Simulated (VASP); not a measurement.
A run of VASP 6.6.1 is set up as follows.

Contents of INCAR:

```
  PREC = Accurate
  ENCUT = 520
  EDIFF = 1E-6
  ISMEAR = -1
  SIGMA = 0.02
  LREAL = False
  LASPH = True
  NELM = 60
  ALGO = Normal
  ISIF = 2
  LWAVE = False
  LCHARG = False
  ISPIN = 2
  MAGMOM = 0.5 -0.25 0
  LORBIT = 11
  LMAXMIX = 4
  LDAU = True
  LDAUTYPE = 2
  LDAUL = 2 -1
  LDAUU = 2 0
  LDAUJ = 0.5 0
  LDAUPRINT = 1
  GGA = RP
```

Contents of KPOINTS:

```
regular mesh
0
Gamma
  7 7 4
```

File POSCAR:

```
Hf2N
3.0322
    0.999990106194      0.003658729635     -0.001579051514
   -0.496825077501      0.870170173471     -0.007610315942
   -0.003015302421     -0.018522524899      1.988253413363
Hf N
2 1
Direct
    0.0000000000      0.0000000000      0.7474300000
    0.0000000000      0.0000000000      0.2525700000
    0.6666700000      0.3333300000      0.5000000000
```

Contents of KPOINTS_OPT:

```
path XGY,LGZ,NGM,RG
15
line-mode
reciprocal
-0.5000000000  0.0000000000  0.0000000000  X
 0.0000000000  0.0000000000  0.0000000000  G

 0.0000000000  0.0000000000  0.0000000000  G
 0.0000000000  0.0000000000  0.5000000000  Y

-0.5000000000  0.0000000000  0.5000000000  L
 0.0000000000  0.0000000000  0.0000000000  G

 0.0000000000  0.0000000000  0.0000000000  G
 0.0000000000  0.5000000000 -0.5000000000  Z

-0.5000000000  0.5000000000 -0.5000000000  N
 0.0000000000  0.0000000000  0.0000000000  G

 0.0000000000  0.0000000000  0.0000000000  G
 0.0000000000  0.5000000000  0.0000000000  M

-0.5000000000  0.5000000000  0.0000000000  R
 0.0000000000  0.0000000000  0.0000000000  G
```

Potentials or basis: VASP PAW PBE potentials, release 64 (Hf_pv, N).

Command:

```sh
$ cat potpaw_PBE.64/Hf_pv/POTCAR potpaw_PBE.64/N/POTCAR > POTCAR
$ mpirun -np 1 vasp_std > vasp.out
```

(1) What does it give for the site moments?

(2) What does it give for the band gap along the path?

(3) Predict the net moment.

## Answers

(1) Hf +0.16, +0.15; N -0.00 μB.

(2) none (metal or under the smearing width).

(3) 0.42 μB per cell.

Caveat: spin-orbit coupling is left out, which moves the levels of the heavy elements.

Timing: the RPBE+U band structure behind this (3 atoms in its input) took 7.3 min of wall time on one MPI rank of AMD EPYC 7R43 (Zen 3). The host was shared with other jobs.
